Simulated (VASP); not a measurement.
A convergence study with VASP on CdSe (space group no. 186 when undisturbed): a few settings are varied, all else stays as given below, so the limit is that of these other settings. One atom is moved off its site, so that forces are finite.

```
CdSe
1.0
    2.14355    -3.71274     0.00000
    2.14355     3.71274     0.00000
    0.00000     0.00000     6.98897
Cd Se
2 2
Direct
  0.66667   0.33333   0.50715
  0.33333   0.66667   0.00000
  0.66667   0.33333   0.87600
  0.33333   0.66667   0.37600
```

Level of theory: PBEsol GGA, VASP's PBE PAW potentials (set 64) (plane waves; VASP 6.6.1). The last row used: 300 eV cut-off, 7×7×4 Γ-centred mesh, Fermi-Dirac smearing of 0.050 eV, potentials Cd Se.

| setting | E (eV/atom) | pressure (GPa) | irreducible k-points |
|---|---|---|---|
| EDIFF = 1E-01 | -3.0849 | 4.29 | 28 |
| EDIFF = 1E-02 | -3.0833 | -1.29 | 28 |
| EDIFF = 1E-03 | -3.0832 | 0.95 | 28 |
| EDIFF = 1E-04 | -3.0832 | 0.98 | 28 |
| EDIFF = 1E-05 | -3.0832 | 0.96 | 28 |
| EDIFF = 1E-06 | -3.0832 | 0.96 | 28 |
| EDIFF = 1E-07 | -3.0832 | 0.96 | 28 |
| EDIFF = 1E-08 | -3.0832 | 0.96 | 28 |
| EDIFF = 1E-10 | -3.0832 | 0.96 | 28 |
| EDIFF = 1E-12 | -3.0832 | 0.96 | 28 |

Left out are rungs that failed or repeat a setting and relaxations that didn't move; long series are thinned to 24 rows.

The structure is a typed CdSe crystal (space group no. 186). The cell was not relaxed at this level, it is distorted from the ideal structure.
